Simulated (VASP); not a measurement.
# BaThO3 (P1) in VASP: a series of runs

The runs below take BaThO3 through single point, with PBEsol.

Program: VASP 6.6.1. These are calculated values, not measurements. Logs are shortened: lines on timing, memory, paths and dates and some standing lists are left out, and cuts for length are marked.

### 1 The crystal as given

The typed cell holds 10 atoms: a = 9.086 Å, b = 4.543 Å, c = 4.543 Å, α = 90.00°, β = 90.00°, γ = 90.00°.

The cell comes from a database or a generator and needn't be the stable form of this composition.

### 2 Single point, PBEsol

INCAR

```
PREC = Accurate
ENCUT = 520
EDIFF = 1E-6
ISMEAR = 0
SIGMA = 0.05
LREAL = F
LASPH = T
NELM = 100
ALGO = Fast
ISIF = 2
LWAVE = F
LCHARG = T
GGA = PS
LELF = T
LVHAR = T
NBANDS = 51
```

KPOINTS

```
Automatic mesh
0
Gamma
  2 3 3
```

POSCAR

```
BaThO3
1.0
    9.0861569868      0.0000000000      0.0000000000
    0.0000000000      4.5430784934      0.0000000000
    0.0000000000      0.0000000000      4.5430784934
Ba Th O
2 2 6
Direct
   -0.0100076413      0.0118005885      0.0297100304
    0.4801378632     -0.0300437248     -0.0344640755
    0.2553171823      0.5107928475      0.4917165757
    0.7512024071      0.5164238310      0.5217556781
    0.0058978730      0.4832725217      0.4529540934
    0.2916451921      0.4797174434     -0.0150059041
    0.2504360208      0.0042312718      0.5686494309
    0.5063770092      0.5243169370      0.5474822862
    0.7918109945      0.4911130202      0.0094607654
    0.7541607535      0.0255436925      0.5418334734
```

Potentials or basis: VASP PAW PBE potentials, release 64 (Ba_sv, Th, O).

Started as:

```sh
> cat potpaw_PBE.64/Ba_sv/POTCAR potpaw_PBE.64/Th/POTCAR potpaw_PBE.64/O/POTCAR > POTCAR
> mpirun -np 1 vasp_std > vasp.out
```

OUTCAR:

```text
PREC = Accurate
   ENCUT = 520
   EDIFF = 1E-6
   ISMEAR = 0
   LREAL = F
   LASPH = T
   NELM = 100
   ISIF = 2
   GGA = PS

 ion  position               nearest neighbor table
   1  0.990  0.012  0.030-   9 2.83   5 2.88   9 2.97   5 3.08  10 3.08   7 3.16  10 3.16   4 3.84
                             4 3.87   4 3.89   4 3.91   3 3.92   3 3.92   3 4.11   3 4.12   2 4.47
   2  0.480  0.970  0.966-   7 2.76   8 2.79   6 2.81   6 2.88  10 3.16   8 3.16   8 3.34   3 3.63
                             3 3.77   4 3.79   3 3.85   3 3.99   4 4.04   4 4.09   1 4.47   1 4.65
   3  0.255  0.511  0.492-   7 2.27   6 2.27   5 2.28   8 2.30   7 2.33   6 2.33   2 3.63   2 3.77
                             2 3.85   1 3.92   1 3.92   2 3.99   1 4.11   1 4.12
   4  0.751  0.516  0.522-   8 2.23  10 2.23   9 2.25  10 2.31   5 2.34   9 2.36   2 3.79   1 3.84
                             1 3.87   1 3.89   1 3.91   2 4.04   2 4.09
   5  0.006  0.483  0.453-   3 2.28   4 2.34   1 2.88   1 3.08
   6  0.292  0.480  0.985-   3 2.27   3 2.33   2 2.81   2 2.88
   7  0.250  0.004  0.569-   3 2.27   3 2.33   2 2.76   1 3.16
   8  0.506  0.524  0.547-   4 2.23   3 2.30   2 2.79   2 3.16   2 3.34
   9  0.792  0.491  0.009-   4 2.25   4 2.36   1 2.83   1 2.97
  10  0.754  0.026  0.542-   4 2.23   4 2.31   1 3.08   2 3.16   1 3.16

  LATTYP: Found a simple tetragonal cell.
 ALAT       =     4.5430784934
 C/A-ratio  =     2.0000000000

  Lattice vectors:

 A1 = (   0.0000000000,   4.5430784934,   0.0000000000)
 A2 = (   0.0000000000,   0.0000000000,   4.5430784934)
 A3 = (   9.0861569868,   0.0000000000,   0.0000000000)

Analysis of symmetry for initial positions (statically):
=====================================================================
 Subroutine PRICEL returns:
 Original cell was already a primitive cell.

 Routine SETGRP: Setting up the symmetry group for a
 simple tetragonal supercell.

 Subroutine GETGRP returns: Found  1 space group operations
 (whereof  1 operations were pure point group operations)
 out of a pool of 16 trial point group operations.

The static configuration has the point symmetry C_1 .

Analysis of symmetry for dynamics (positions and initial velocities):
=====================================================================
 Subroutine PRICEL returns:
 Original cell was already a primitive cell.

 Routine SETGRP: Setting up the symmetry group for a
 simple tetragonal supercell.

 Subroutine GETGRP returns: Found  1 space group operations
 (whereof  1 operations were pure point group operations)
[... 115 lines left out ...]
   NUPDOWN=      -1.0000    fix difference up-down
   EMIN   =  10.00;   EMAX   =-10.00  energy-range for DOS
   EFERMI =   0.00;   METHOD = LEGACY
   ISMEAR =     0;   SIGMA  =   0.05  broadening in eV -4-tet -1-fermi 0-gaus
   EFERMI_NEDOS =   21; number of points for ismear=-14 and -15
   IALGO  =     68    algorithm
   IMIX   =      4    mixing-type and parameters
     AMIX     =   0.40;   BMIX     =  1.00
     AMIX_MAG =   1.60;   BMIX_MAG =  1.00
  volume/ion in A,a.u.               =      18.75       126.55
  Fermi-wavevector in a.u.,A,eV,Ry     =   1.232380  2.328860 20.663985  1.518760
  Thomas-Fermi vector in A             =   2.367152
   LORBIT       =      0    0 simple, 1 ext, 2 COOP (PROOUT), +10 PAW based schemes
   GGA     = PS    functional components
   LHFCALC =     F    Hartree Fock is set to
   AEXX    =    0.0000 exact exchange contribution
   IVDW    =     0    specifies the selected vdW correction
   LEPSILON=     F    determine dielectric tensor
   LRPA    =     F    only Hartree local field effects (RPA)
 non-spin polarized calculation
 RMM-DIIS sequential band-by-band and
 Gauss-broadening in eV      SIGMA  =   0.05
  energy-cutoff  :      520.00
  volume of cell :      187.53
 maximum number of plane-waves:      5082
 NGX is ok and might be reduce to    70
   NGX = 33   NGY = 17   NGZ = 17

 number of electron      80.0000004 magnetization

 Free energy of the ion-electron system (eV)
  ---------------------------------------------------
  ext. energy  EPLUGINS =         0.00000000
  ---------------------------------------------------
  free energy    TOTEN  =       -84.50754040 eV

  energy without entropy =      -84.50754040  energy(sigma->0) =      -84.50754040

 E-fermi :   3.2229     XC(G=0): -10.1428

 val. band max:        2.9950539061   @ k =   0.0000   0.0000   0.0000
 cond. band min:       5.9562480335   @ k =   0.0000   0.0000   0.0000
 fundamental gap:      2.9611941274
 Fermi energy:         3.2229496835

 k-point     1 :       0.0000    0.0000    0.0000
  band No.  band energies     occupation
      1     -33.4648      2.00000
      2     -33.1699      2.00000
      3     -23.6677      2.00000
      4     -23.6109      2.00000
      5     -15.1589      2.00000
      6     -13.6511      2.00000
[... 529 lines left out ...]
     50       8.6816      0.00000
     51       8.9416      0.00000

------------------------ aborting loop because EDIFF is reached ----------------------------------------

  FORCE on cell =-STRESS in cart. coord.  units (eV):
  Direction    XX          YY          ZZ          XY          YZ          ZX
  --------------------------------------------------------------------------------------
  -------------------------------------------------------------------------------------
  Total        1.1107048     -0.8319073     -0.5228298      0.6897097      0.7089785      0.6854623
  in kB        9.4891762     -7.1073026     -4.4667347      5.8924542      6.0570748      5.8561664
  external PRESSURE =      -0.6949537 kB  Pullay stress =       0.0000000 kB

 VOLUME and BASIS-vectors are now :
 -----------------------------------------------------------------------------
  energy-cutoff  :      520.00
  volume of cell :      187.53
      direct lattice vectors                 reciprocal lattice vectors
     9.086156987  0.000000000  0.000000000     0.110057531  0.000000000  0.000000000
     0.000000000  4.543078493  0.000000000     0.000000000  0.220115061  0.000000000
     0.000000000  0.000000000  4.543078493     0.000000000  0.000000000  0.220115061

 POSITION                                       TOTAL-FORCE (eV/Angst)
 -----------------------------------------------------------------------------------
      8.99523      0.05361      0.13498        -0.428251      0.337429     -0.062666
      4.36261      4.40659      4.38651         0.156970      0.410188     -0.185628
      2.31985      2.32057      2.23391        -0.554930     -0.793613      0.023789
      6.82554      2.34615      2.37038         0.959538     -0.029688     -0.712193
      0.05359      2.19554      2.05781         0.426720      0.170743      0.185326
      2.64993      2.17939      4.47491        -0.101482      0.178017      0.941058
      2.27550      0.01922      2.58342         0.129709      0.034285     -0.329973
      4.60102      2.38201      2.48725        -0.480013      0.200393     -0.243122
      7.19452      2.23116      0.04298        -0.178809      0.278226      0.316220
      6.85242      0.11605      2.46159         0.070548     -0.785980      0.067188
 -----------------------------------------------------------------------------------
    total drift:                                0.002673     -0.000574      0.002429

  FREE ENERGIE OF THE ION-ELECTRON SYSTEM (eV)
  ---------------------------------------------------
  free  energy   TOTEN  =       -84.5075403987 eV

  energy  without entropy=      -84.5075403987  energy(sigma->0) =      -84.50754040
```

stdout:

```text
POSCAR found type information on POSCAR BaThO
 POSCAR found :  3 types and      10 ions
 scaLAPACK will be used
 -----------------------------------------------------------------------------
|                                                                             |
|                                                                             |
|     You enforced a specific xc type in the INCAR file but a different       |
|     I HOPE YOU KNOW WHAT YOU ARE DOING!                                     |
|                                                                             |
 -----------------------------------------------------------------------------

 LDA part: xc-table for (Slater+PW92), standard interpolation
 POSCAR, INCAR and KPOINTS ok, starting setup
 FFT: planning ... GRIDC
 FFT: planning ... GRID_SOFT
 FFT: planning ... GRID
 WAVECAR not read
 entering main loop
WARNING in EDDRMM: call to ZHEGV failed, returncode =   8  4     42
WARNING in EDDRMM: call to ZHEGV failed, returncode =   8  4     25
WARNING in EDDRMM: call to ZHEGV failed, returncode =   8  4     37
WARNING in EDDRMM: call to ZHEGV failed, returncode =   6  3     39
WARNING in EDDRMM: call to ZHEGV failed, returncode =   8  4     48
WARNING in EDDRMM: call to ZHEGV failed, returncode =   6  3     41
```

It took 7.2 min on 1 thread of AMD EPYC 7R13 (Zen 3), shared host; peak memory 0.32 GiB.

Results:

```yaml
Free_energy: -84.5075 eV
Pressure: -0.1 GPa
Largest_force: 1.195 eV/Å
Band_gap_on_the_k_mesh: 2.96 eV, direct
```

Forces on the atoms (eV/Å):
```
Ba  -0.428  0.337 -0.063
Ba   0.157  0.410 -0.186
Th  -0.555 -0.794  0.024
Th   0.960 -0.030 -0.712
O    0.427  0.171  0.185
O   -0.101  0.178  0.941
O    0.130  0.034 -0.330
O   -0.480  0.200 -0.243
O   -0.179  0.278  0.316
O    0.071 -0.786  0.067
```

Levels at points of the mesh, in eV from the valence-band top:
| k point | band 38 | band 39 | band 40 | band 41 | band 42 | band 43 |
| --- | --- | --- | --- | --- | --- | --- |
| (0.00, 0.00, 0.00) | -0.20 | -0.04 | 0.00 | 2.96 | 3.40 | 3.75 |
| (0.50, 0.00, 0.00) | -0.32 | -0.12 | -0.04 | 3.56 | 3.89 | 3.95 |

Caveat: the k mesh is coarse (spacing up to 0.46 Å⁻¹), so the values aren't converged; the PAW data sets were made with another functional, which shifts forces and pressure a little; spin-orbit coupling is left out, which moves the levels of the heavy elements.

(Part 1 of 2 ends here.)
